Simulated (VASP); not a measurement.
Consider the following.

```
CELL_PARAMETERS angstrom
      3.17887    -5.50597     0.00000
      3.17887     5.50597     0.00000
      0.00000     0.00000     5.03811
ATOMIC_POSITIONS crystal
  Se 0.00000 0.15548 0.66667
  Se 0.84452 0.84452 0.00000
  Se 0.15548 0.00000 0.33333
```

Method: revPBE GGA, VASP's PBE PAW potentials (set 64) (plane waves; VASP). Numerical set-up: 520 eV cut-off, 4×4×5 Γ-centred mesh, Gaussian smearing of 0.050 eV, potentials Se.

Without a dispersion term in the relaxation, distances and binding between the weakly bound layers, chains or molecules are unreliable, and so is what depends on them.

Problem. The ions and cell shape at fixed volume are relaxed. Which structure does the run end with?

Solution. 
```
CELL_PARAMETERS angstrom
      3.19317    -5.53073     0.00000
      3.19317     5.53073     0.00000
      0.00000     0.00000     4.99310
ATOMIC_POSITIONS crystal
  Se 0.00000 0.15299 0.66667
  Se 0.84701 0.84701 0.00000
  Se 0.15299 0.00000 0.33333
```
Space group P3_121 (152), at a tolerance of 0.03 Å.

Problem. How much energy does the relaxation gain?

Solution. The energy (σ→0) changes by -3.5 meV/atom, in 5 ionic steps.

| step | E(σ→0) (eV) | max force (eV/Å) | pressure (GPa) | volume (Å³) |
|---|---|---|---|---|
| 1 | -9.8502 | 0.346 | -0.59 | 176.36 |
| 2 | -9.8606 | 0.007 | -0.01 | 176.36 |
| 3 | -9.8606 | 0.014 | 0.00 | 176.36 |
| 4 | -9.8608 | 0.007 | 0.01 | 176.36 |
| 5 | -9.8608 | 0.001 | 0.03 | 176.36 |

The compound is Se in the trig structure. This cell is one point of a volume scan, at 1.03 of the reference volume. Its chains stand far apart, at more than twice the volume of real trigonal selenium, so it isn't a model of the real crystal's packing. Symmetry was kept, so distortions that lower it aren't found.
